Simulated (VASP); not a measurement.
Energy against volume of TaC (rock salt). All values below come from optB88-vdW, VASP's PBE PAW potentials (set 64) (plane waves; VASP). Settings: 520 eV cut-off, 14×14×14 Γ-centred mesh, first-order Methfessel-Paxton smearing of 0.10 eV, potentials Ta_pv C.

| V (Å³/atom) | E (eV/atom) |
|---|---|
| 10.930 | -9.12076 |
| 11.268 | -9.13165 |
| 11.606 | -9.12203 |
| 11.944 | -9.09491 |

Problem. Fit these four points and predict the energy of the run at 10.592 Å³/atom.

Solution. A cubic in V^(−2/3), the third-order Birch-Murnaghan form, passes through the four points with V0 = 11.27 Å³/atom and B0 = 323 GPa, and gives -9.0858 eV/atom there. The run gave -9.0859 eV/atom, -0.1 meV/atom from the fit; all five points give B0 = 323 GPa.

The compound is TaC in the rock salt structure. It was relaxed first.
